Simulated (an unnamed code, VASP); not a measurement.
Two plane-wave programs on NaLu

```
Na Lu
1.0
     0.00000    2.76785    2.76785
     2.76785    0.00000    2.76785
     2.76785    2.76785    0.00000
Na Lu
1 1
Direct
  0.50000 0.50000 0.50000
  0.00000 0.00000 0.00000
```

Change from the starting cell: species swapped into the ScAs type (Fm-3m, No. 225).

Alike in both runs: task relaxation of cell and atoms; functional PBE; k mesh 6 × 6 × 6; occupations gaussian, width 0.1 eV; no spin polarisation.

|  | VASP | unnamed code |
| --- | --- | --- |
| version | VASP 6.6.1 | unnamed code |
| potentials or method | VASP PAW PBE potentials, release 64 (Na_pv, Lu) | scalar-relativistic, plane waves, PAW |
| plane-wave cutoff (eV) | 600 | 420 |
| valence electrons in the cell | 32 | 34 |

The unnamed code gave:

```
gap on the k mesh at the Fermi level, each at its own relaxed structure (eV) : none
relaxed volume (Å³/atom)                                                     : 31.77
relaxed cell length with the largest relative difference (Å)                 : 4.479
energy change over the relaxation (meV/atom)                                 : -436
```

**Question.** What did VASP give for the same quantities?

**Answer.** gap on the k mesh at the Fermi level, each at its own relaxed structure (eV): none; relaxed volume (Å³/atom): 31.78; relaxed cell length with the largest relative difference (Å): 4.479; energy change over the relaxation (meV/atom): -439.

A gap of «none» marks a metal or a gap that the smearing closes. The two sets of potentials don't hold the same shells in valence.

Caveats: the volume moved by over 15 % (VASP). Spin-orbit coupling is left out, which matters for the levels of Lu.

Run times:

- unnamed code: 7.5 s of wall time on 1 thread of an Intel Xeon Platinum 8559C (Emerald Rapids), started by `dft run input.yaml --threads 1 --pin off --max-ram 2048MiB --backend cpu --events-out ev --progress --plain --runs-dir out`.

Each run was timed once on a host shared with other jobs, which can slow it. The unnamed code's time covers its whole relaxation, of 8 steps. The unnamed code was a development build.
